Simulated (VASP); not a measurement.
A convergence study with VASP on Ir (fcc): a few settings are varied, all else stays as given below, so the limit is that of these other settings. The cell's lengths are 1 % over those of the tabulated start, so it is off equilibrium.

```
Ir
1.0
    0.00000     1.93920     1.93920
    1.93920     0.00000     1.93920
    1.93920     1.93920     0.00000
Ir
1
Direct
  0.00000   0.00000   0.00000
```

Calculation: PBE GGA, VASP's PBE PAW potentials (set 64) (plane waves; VASP 6.6.1). The last row used: ADDGRID = .TRUE., 500 eV cut-off, 18×18×18 Γ-centred mesh, first-order Methfessel-Paxton smearing of 0.10 eV, potentials Ir.

```json
[
 {"setting": "ADDGRID = unset, ENCUT = 200, PREC = Low", "E (eV/atom)": "-8.8351", "pressure (GPa)": "-10.62", "plane waves": "113"},
 {"setting": "ADDGRID = unset, ENCUT = 200, PREC = Normal", "E (eV/atom)": "-8.8354", "pressure (GPa)": "-10.62", "plane waves": "113"},
 {"setting": "ADDGRID = .TRUE., ENCUT = 200, PREC = Normal", "E (eV/atom)": "-8.8354", "pressure (GPa)": "-10.63", "plane waves": "113"},
 {"setting": "ADDGRID = .TRUE., ENCUT = 200, PREC = Accurate", "E (eV/atom)": "___", "pressure (GPa)": "___", "plane waves": "113"},
 {"setting": "ADDGRID = unset, ENCUT = 300, PREC = Low", "E (eV/atom)": "-8.8506", "pressure (GPa)": "___", "plane waves": "190"},
 {"setting": "ADDGRID = unset, ENCUT = 300, PREC = Normal", "E (eV/atom)": "-8.8510", "pressure (GPa)": "-2.55", "plane waves": "190"},
 {"setting": "ADDGRID = .TRUE., ENCUT = 300, PREC = Normal", "E (eV/atom)": "-8.8510", "pressure (GPa)": "-2.55", "plane waves": "190"},
 {"setting": "ADDGRID = .TRUE., ENCUT = 300, PREC = Accurate", "E (eV/atom)": "-8.8510", "pressure (GPa)": "-2.55", "plane waves": "190"},
 {"setting": "ADDGRID = unset, ENCUT = 400, PREC = Low", "E (eV/atom)": "-8.8505", "pressure (GPa)": "-1.62", "plane waves": "283"},
 {"setting": "ADDGRID = unset, ENCUT = 400, PREC = Normal", "E (eV/atom)": "-8.8505", "pressure (GPa)": "-1.60", "plane waves": "283"},
 {"setting": "ADDGRID = .TRUE., ENCUT = 400, PREC = Normal", "E (eV/atom)": "-8.8505", "pressure (GPa)": "-1.59", "plane waves": "283"},
 {"setting": "ADDGRID = .TRUE., ENCUT = 400, PREC = Accurate", "E (eV/atom)": "-8.8505", "pressure (GPa)": "-1.59", "plane waves": "283"},
 {"setting": "ADDGRID = unset, ENCUT = 500, PREC = Low", "E (eV/atom)": "-8.8507", "pressure (GPa)": "-1.69", "plane waves": "388"},
 {"setting": "ADDGRID = unset, ENCUT = 500, PREC = Normal", "E (eV/atom)": "-8.8506", "pressure (GPa)": "-1.69", "plane waves": "388"},
 {"setting": "ADDGRID = .TRUE., ENCUT = 500, PREC = Normal", "E (eV/atom)": "-8.8506", "pressure (GPa)": "-1.69", "plane waves": "388"},
 {"setting": "ADDGRID = .TRUE., ENCUT = 500, PREC = Accurate", "E (eV/atom)": "-8.8506", "pressure (GPa)": "-1.69", "plane waves": "388"}
]
```

Q: Fill in the missing entries.

A: 
- ADDGRID = unset, ENCUT = 300, PREC = Low, pressure (GPa): -2.56
- ADDGRID = .TRUE., ENCUT = 200, PREC = Accurate, E (eV/atom): -8.8344
- ADDGRID = .TRUE., ENCUT = 200, PREC = Accurate, pressure (GPa): -10.65

Left out are rungs that failed or repeat a setting and relaxations that didn't move; long series are thinned to 24 rows.

The compound is Ir in the fcc structure. The cell was not relaxed at this level.
